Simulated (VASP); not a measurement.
Computed with PBE GGA, VASP's PBE PAW potentials (set 64) (plane waves; VASP 6.6.1).

VASP ran on this input.

INCAR:
```
SYSTEM=SnS
PREC=Accurate; ENCUT=400; LREAL=.FALSE.
LASPH=.TRUE.; NBANDS=144
EDIFF=1E-7; NELM=100; ALGO=Normal
LMAXMIX=4
ISMEAR=0; SIGMA=0.01
GGA=PE
LWAVE=.FALSE.; LCHARG=.FALSE.; NEDOS=1001
LOPTICS=.TRUE.; CSHIFT=0.1
```

### POSCAR
```
SnS
11.4747050
  0.3510876436   0.0000000000   0.0000000000
  0.0000000000   0.3853347171   0.0000000000
  0.0000000000   0.0000000000   0.9999999919
Sn S
4 4
Cartesian
  0.0877719109   0.1455880922   0.6221276639
  0.0877719109   0.0470792664   0.1221276679
  0.2633157327   0.2397466249   0.3778723281
  0.2633157327   0.3382554507   0.8778723240
  0.0877719109   0.0071056731   0.3496006868
  0.0877719109   0.1855616855   0.8496006828
  0.2633157327   0.3782290440   0.6503993052
  0.2633157327   0.1997730316   0.1503993092
```

**KPOINTS**
```
Automatic mesh
0
Gamma
13 11 5
0 0 0
```

POTCAR, in this order: Sn_d S (PBE.64 set). Program: vasp_std.

What will the output report for the number of irreducible k-points (NKPTS), largest plane-wave count, number of space-group operations, FFT grid (NGX, NGY, NGZ)?

```json
{
 "number of irreducible k-points (NKPTS)": "126",
 "largest_plane_wave_count": "3756",
 "number_of_space_group_operations": "8",
 "FFT grid (NGX, NGY, NGZ)": "28 × 30 × 80"
}
```

The compound is SnS in the sg62 structure. It was relaxed first, which changed the volume by +6 %.
